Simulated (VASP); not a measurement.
Level of theory: r2SCAN meta-GGA, VASP's PBE PAW potentials (set 64) (plane waves; VASP).

A VASP calculation is set up with these files.

File POSCAR:
```
BP
4.5319750
  0.0000000000   0.5000000306   0.5000000306
  0.5000000306   0.0000000000   0.5000000306
  0.5000000306   0.5000000306   0.0000000000
B P
1 1
direct
  0.0000000000   0.0000000000   0.0000000000
  0.2610327168   0.2389672832   0.2610327168
```

### INCAR
```
SYSTEM=BP
PREC=Accurate; ENCUT=600; LREAL=.False.
LASPH=.True.
EDIFF=1E-7; NELM=100; ALGO=Normal
LMIXTAU=.True.
ISMEAR=0; SIGMA=0.05
METAGGA=R2SCAN
ISIF=2
LWAVE=.False.; LCHARG=.False.
```

**KPOINTS**
```
Automatic mesh
0
Gamma
10 10 10
0 0 0
```

POTCAR, in this order: B P (PBE.64 set). Program: vasp_std.

What VASP printed:

OUTCAR:
```
 ion  position               nearest neighbor table
   1  0.000  0.000  0.000-   2 1.93   2 1.93   2 1.99   2 1.99
   2  0.261  0.239  0.261-   1 1.93   1 1.93   1 1.99   1 1.99
  LATTYP: Found a face centered cubic cell.
 ALAT       =     4.5319752774
 Subroutine PRICEL returns:
 Original cell was already a primitive cell.
 Subroutine GETGRP returns: Found  4 space group operations
The static configuration has the point symmetry C_2v.
The dynamic configuration has the point symmetry C_2v.
 Subroutine INISYM returns: Found  4 space group operations
 Subroutine IBZKPT returns following result:
 Found    171 irreducible k-points:

 Following reciprocal coordinates:
            Coordinates               Weight
  0.000000  0.000000  0.000000      1.000000
  0.100000  0.000000  0.000000      4.000000
  0.000000  0.100000  0.000000      4.000000
  0.200000  0.000000  0.000000      4.000000
  0.000000  0.200000  0.000000      4.000000
  0.300000  0.000000  0.000000      4.000000
  0.000000  0.300000  0.000000      4.000000
  0.400000  0.000000  0.000000      4.000000
  0.000000  0.400000  0.000000      4.000000
  0.500000  0.000000  0.000000      2.000000
  0.000000  0.500000  0.000000      2.000000
  0.100000  0.100000  0.000000      4.000000
  0.100000  0.000000  0.100000      2.000000
  0.200000  0.100000  0.000000      8.000000
  0.000000  0.200000  0.100000      8.000000
  0.100000  0.000000  0.200000      4.000000
  0.200000  0.100000  0.200000      4.000000
  0.300000  0.100000  0.000000      8.000000
  0.000000  0.300000  0.100000      8.000000
  0.100000  0.000000  0.300000      4.000000
  0.300000  0.200000  0.300000      4.000000
  0.400000  0.100000  0.000000      8.000000
  0.000000  0.400000  0.100000      8.000000
  0.100000  0.000000  0.400000      4.000000
  0.400000  0.300000  0.400000      4.000000
  0.500000  0.100000  0.000000      8.000000
  0.000000  0.500000  0.100000      8.000000
  0.100000  0.000000  0.500000      4.000000
  0.500000  0.400000  0.500000      4.000000
 -0.400000  0.100000  0.000000      8.000000
  0.000000 -0.400000  0.100000      8.000000
  0.100000  0.000000 -0.400000      4.000000
 -0.400000  0.500000 -0.400000      4.000000
 -0.300000  0.100000  0.000000      8.000000
  0.000000 -0.300000  0.100000      8.000000
  0.100000  0.000000 -0.300000      4.000000
 -0.300000 -0.400000 -0.300000      4.000000
 -0.200000  0.100000  0.000000      8.000000
  0.000000 -0.200000  0.100000      8.000000
  0.100000  0.000000 -0.200000      4.000000
   k-points           NKPTS =    171   k-points in BZ     NKDIM =    171   number of bands    NBANDS=      8
   number of dos      NEDOS =    301   number of ions     NIONS =      2
   total plane-waves  NPLWV =  21952
   dimension x,y,z NGX =    28 NGY =   28 NGZ =   28
   dimension x,y,z NGXF=    56 NGYF=   56 NGZF=   56
   ions per type =               1   1
   PREC   = accura    normal or accurate (medium, high low for compatibility)
   ISTART =      0    job   : 0-new  1-cont  2-samecut
   ICHARG =      2    charge: 1-file 2-atom 10-const
   ISPIN  =      1    spin polarized calculation?
   LNONCOLLINEAR =      F non collinear calculations
   LSORBIT =      F    spin-orbit coupling
   INIWAV =      1    electr: 0-lowe 1-rand  2-diag
   ENCUT  =  600.0 eV  44.10 Ry    6.64 a.u.   6.40  6.40  6.40*2*pi/ulx,y,z
   NELM   =    100;   NELMIN=  2; NELMDL= -5     # of ELM steps
   EDIFF  = 0.1E-06   stopping-criterion for ELM
   LREAL  =      F    real-space projection
   NLSPLINE    = F    spline interpolate recip. space projectors
   LMAXMIX     =    2 max onsite mixed and CHGCAR
...
```

### OSZICAR
```
       N       E                     dE             d eps       ncg     rms          rms(c)
DAV:   1     0.701907254844E+01    0.70191E+01   -0.46069E+03  2744   0.104E+03
DAV:   2    -0.188647842982E+02   -0.25884E+02   -0.25024E+02  4216   0.121E+02
DAV:   3    -0.191600606378E+02   -0.29528E+00   -0.29528E+00  3200   0.167E+01
DAV:   4    -0.191607850463E+02   -0.72441E-03   -0.72441E-03  4456   0.844E-01
DAV:   5    -0.191607853501E+02   -0.30379E-06   -0.30346E-06  3232   0.141E-02    0.797E+00
DAV:   6    -0.172593721935E+02    0.19014E+01   -0.13074E+00  4088   0.822E+00    0.488E+00
DAV:   7    -0.171406681601E+02    0.11870E+00   -0.46912E-01  2800   0.483E+00    0.123E+00
DAV:   8    -0.171538352355E+02   -0.13167E-01   -0.22324E-01  3000   0.468E+00    0.543E-01
DAV:   9    -0.172541992581E+02   -0.10036E+00   -0.15765E-02  3464   0.122E+00    0.325E-01
DAV:  10    -0.172600321062E+02   -0.58328E-02   -0.75225E-04  3744   0.290E-01    0.293E-01
DAV:  11    -0.172881478741E+02   -0.28116E-01   -0.75043E-03  2736   0.104E+00    0.628E-02
DAV:  12    -0.172889069422E+02   -0.75907E-03   -0.27922E-03  4000   0.582E-01    0.527E-02
DAV:  13    -0.172889686405E+02   -0.61698E-04   -0.35135E-05  2752   0.665E-02    0.340E-02
DAV:  14    -0.172889929394E+02   -0.24299E-04   -0.12514E-05  3248   0.496E-02    0.237E-02
DAV:  15    -0.172891571650E+02   -0.16423E-03   -0.13436E-04  2824   0.127E-01    0.332E-03
DAV:  16    -0.172891606771E+02   -0.35121E-05   -0.36673E-06  3744   0.220E-02    0.457E-03
DAV:  17    -0.172891605940E+02    0.83025E-07   -0.10931E-07  3288   0.423E-03
   1 F= -.17289161E+02 E0= -.17289161E+02  d E =-.603687E-17
```

### OUTCAR
```
------------------------ aborting loop because EDIFF is reached ----------------------------------------
  FORCE on cell =-STRESS in cart. coord.  units (eV):
  Direction    XX          YY          ZZ          XY          YZ          ZX
  --------------------------------------------------------------------------------------
  Total        0.0491880      0.0064126      0.0491880      0.0000000      0.0000000     -0.3478538
  in kB        3.3866275      0.4415089      3.3866275      0.0000000      0.0000000    -23.9499580
  external PRESSURE =       2.4049213 kB  Pullay stress =       0.0000000 kB
  volume of cell :       23.27
      direct lattice vectors                 reciprocal lattice vectors
     0.000000000  2.265987639  2.265987639    -0.220654337  0.220654337  0.220654337
     2.265987639  0.000000000  2.265987639     0.220654337 -0.220654337  0.220654337
     2.265987639  2.265987639  0.000000000     0.220654337  0.220654337 -0.220654337
 POSITION                                       TOTAL-FORCE (eV/Angst)
 -----------------------------------------------------------------------------------
      0.00000      0.00000      0.00000         0.000000      0.988858      0.000000
      1.13299      1.18299      1.13299         0.000000     -0.988858      0.000000
 -----------------------------------------------------------------------------------
    total drift:                                0.000000     -0.000059      0.000000
  FREE ENERGIE OF THE ION-ELECTRON SYSTEM (eV)
  ---------------------------------------------------
  free  energy   TOTEN  =       -17.2891605940 eV

  energy  without entropy=      -17.2891605940  energy(sigma->0) =      -17.28916059
```
(Selected blocks of OUTCAR.)

The compound is BP in the zinc blende structure. This cell was strained or had an atom moved on purpose.
